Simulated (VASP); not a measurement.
Here is the system:

```
CELL_PARAMETERS angstrom
      2.02346    -3.50473     0.00000
      2.02346     3.50473     0.00000
      0.00000     0.00000     5.11519
ATOMIC_POSITIONS crystal
  Te 0.33333 0.66667 0.26283
  Te 0.66667 0.33333 0.73717
  Pt 0.98764 0.98764 0.00000
```

All values below come from PBEsol GGA, VASP's PBE PAW potentials (set 64) (plane waves; VASP 6.6.1). Numerical set-up: 480 eV cut-off, 8×8×6 Γ-centred mesh, first-order Methfessel-Paxton smearing of 0.10 eV, potentials Te Pt.

Unless said otherwise, spin-orbit coupling is left out, though it shifts the bands of the heavy elements here.

**Question.** What does the run give for the energy per atom (σ→0), largest force, band gap (on the k-mesh) with the smallest direct gap where there is one?

**Answer.** 
| Item | Result |
|---|---|
| band gap (on the k-mesh) | none (metal, semimetal or under 0.01 eV) |
| energy per atom (σ→0) | -5.085 eV/atom |
| largest force | 0.01152 Ha/bohr |

The absolute energy has meaning only against runs of the same code, potentials and settings.

The compound is PtTe2 in the 1T layered structure. This cell was strained or had an atom moved on purpose.
